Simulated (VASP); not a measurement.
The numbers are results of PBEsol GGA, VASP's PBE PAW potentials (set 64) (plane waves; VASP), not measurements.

Input for VASP

**INCAR**
```
ALGO = Normal
EDIFF = 1E-6
EDIFFG = -0.02
ENCUT = 520
GGA = PS
IBRION = 2
ISIF = 3
ISMEAR = 0
LASPH = .TRUE.
LCHARG = .FALSE.
LMAXMIX = 4
LREAL = .FALSE.
LWAVE = .FALSE.
NELM = 100
NSW = 60
PREC = Accurate
SIGMA = 0.05
SYSTEM = TiO2
```

### POSCAR
```
TiO2
1
    4.5947058823    -0.0000000000     0.0000000000
    0.0000000000     4.5947058823     0.0000000000
    0.0000000000     0.0000000000     2.9437173158
Ti O
2 4
Direct
  1.0000000000   0.0000000000   0.0000000000
  0.5000000000   0.5000000000   0.5000000000
  0.3042739739   0.3042739739   0.0000000000
  0.8042739739   0.1957260261   0.5000000000
  0.1957260261   0.8042739739   0.5000000000
  0.6957260261   0.6957260261   1.0000000000
```

KPOINTS:
```
Automatic mesh
0
Gamma
  5 5 7
0 0 0
```

POTCAR, in this order: Ti_sv O (PBE.64 set). Program: vasp_std.

Problem. What will the output report for the number of irreducible k-points (NKPTS), largest plane-wave count, number of space-group operations, FFT grid (NGX, NGY, NGZ)?

Solution. 
```yaml
number of irreducible k-points (NKPTS): 24
largest_plane_wave_count: 1686
number_of_space_group_operations: 16
FFT grid (NGX, NGY, NGZ): 36 × 36 × 24
```

The compound is TiO2 in the rutile structure. It was relaxed first. The start is the result of an earlier pass.
